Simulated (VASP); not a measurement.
OSZICAR of a VASP run on PbI$_{2}$ (1T layered):

### OSZICAR
```
       N       E                     dE             d eps       ncg     rms          rms(c)
DAV:   1     0.214143973399E+03    0.21414E+03   -0.10394E+04  1008   0.114E+03
DAV:   2     0.878744332053E+01   -0.20536E+03   -0.20127E+03  1192   0.309E+02
DAV:   3    -0.959634798022E+01   -0.18384E+02   -0.18238E+02  1302   0.993E+01
DAV:   4    -0.101899273484E+02   -0.59358E+00   -0.59272E+00  1374   0.219E+01
DAV:   5    -0.101989654515E+02   -0.90381E-02   -0.90375E-02  1240   0.229E+00    0.410E+00
DAV:   6    -0.100606491497E+02    0.13832E+00   -0.34238E-01  1308   0.452E+00    0.272E+00
DAV:   7    -0.100509358704E+02    0.97133E-02   -0.13271E-01  1234   0.203E+00    0.910E-01
DAV:   8    -0.100492680229E+02    0.16678E-02   -0.19851E-02  1140   0.130E+00    0.202E-01
DAV:   9    -0.100492638968E+02    0.41261E-05   -0.18466E-03  1098   0.342E-01    0.661E-02
DAV:  10    -0.100492676694E+02   -0.37727E-05   -0.15821E-04  1192   0.106E-01    0.229E-02
DAV:  11    -0.100492713290E+02   -0.36596E-05   -0.21104E-05  1278   0.278E-02    0.811E-03
DAV:  12    -0.100492703091E+02    0.10199E-05   -0.69077E-06  1124   0.201E-02    0.261E-03
DAV:  13    -0.100492703538E+02   -0.44654E-07   -0.45516E-07  1076   0.451E-03
   1 F= -.10049270E+02 E0= -.10049270E+02  d E =0.000000E+00
```

Task: Which electronic solver shows in the log?

Result: It is blocked Davidson (ALGO = Normal, or the opening steps of other solvers). The INCAR had ALGO = Normal.

Task: Can the final energy be trusted as converged?

Result: The run converged. It stopped with EDIFF = 1E-7, NELM = 100 (LDA (Ceperley-Alder, Perdew-Zunger), plane waves, VASP's LDA PAW potentials (set 64)).

The compound is PbI2 in the 1T layered structure. It was relaxed first, which changed the volume by -7 %.
